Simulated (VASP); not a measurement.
# Ionisation energy of a molecule: EPSILON of water typed for a molecule in vacuum

EPSILON is the medium's dielectric constant, by which VASP divides its corrections.

Each of these inputs has this fault, where another one for the same material works. The last column compares the two results.

| Material | Functional | What happens |
|---|---|---|
| F₂, molecule in box | r2SCAN | vertical ionisation energy 13.797 in place of 15.598 eV |
| AgBr, molecule in box | LDA | vertical ionisation energy 8.224 in place of 9.914 eV |
| BCNHCl, molecule in box | PBE0 | vertical ionisation energy 10.533 in place of 12.083 eV |
| BBrCl₂, molecule in box | r2SCAN | vertical ionisation energy 9.030 in place of 10.612 eV |

The input for F₂ that works:

INCAR.step1:
```
PREC     = Accurate       # precision mode
ENCUT    = 525            # plane-wave cutoff, eV
EDIFF    = 1E-6           # SCF threshold, eV
ISMEAR   = 0              # smearing method
SIGMA    = 0.01           # smearing width, eV
LREAL    = False          # projectors in reciprocal space
LASPH    = True           # aspherical terms in the spheres
ALGO     = Normal         # electronic algorithm
NELM     = 120            # most SCF steps
LWAVE    = False          # write WAVECAR
LCHARG   = False          # write CHGCAR
METAGGA  = R2SCAN         # meta-GGA
LMIXTAU  = True         
ISYM     = 0            
IDIPOL   = 4            
DIPOL    = 0.5 0.5 0.5  
LDIPOL   = True          
```

INCAR.step2, as INCAR.step1 but for:
```
- NELM = 120
+ NELM = 200
+ ISPIN = 2
+ MAGMOM = 0.50 0.50
+ NUPDOWN = 1
+ NELECT = 13.0
```

KPOINTS:
```
Automatic mesh
0
Gamma
  1 1 1
  0 0 0
```

POSCAR:
```
F
1.0
   11.2000000000      0.0000000000      0.0000000000
    0.0000000000     11.2000000000      0.0000000000
    0.0000000000      0.0000000000     11.2000000000
F
2
Direct
    0.4465701307      0.5194301350      0.4729999733
    0.5534298693      0.4805698650      0.5270000267
```

Commands (each step's output is kept before the next begins):
```
cat potpaw_PBE.64/F/POTCAR > POTCAR
cp INCAR.step1 INCAR
mpirun -np 4 vasp_gam > vasp.out
rm WAVECAR CHG
cp INCAR.step2 INCAR
mpirun -np 4 vasp_gam > vasp.out
```

Changes against the working input:
```
(all steps)
+ EPSILON = 78.4
```

The working inputs serve as the yardstick here. Their own meshes and cutoffs needn't be converged.

Time and hardware: 12 timed runs behind this (inputs of 2 to 5 atoms) took 25 s to 1.7 h of wall time each (median 7.7 min), on 4 MPI ranks of various AMD EPYC and Intel Xeon processors. Among them: LDA relaxation (2 atoms), 13 min; PBE0 relaxation (5 atoms), 89 min; r2SCAN relaxation (2 runs, 2 to 4 atoms), 75 min to 1.7 h each. This isn't a like-for-like benchmark. The hosts were shared, so the times are rough.
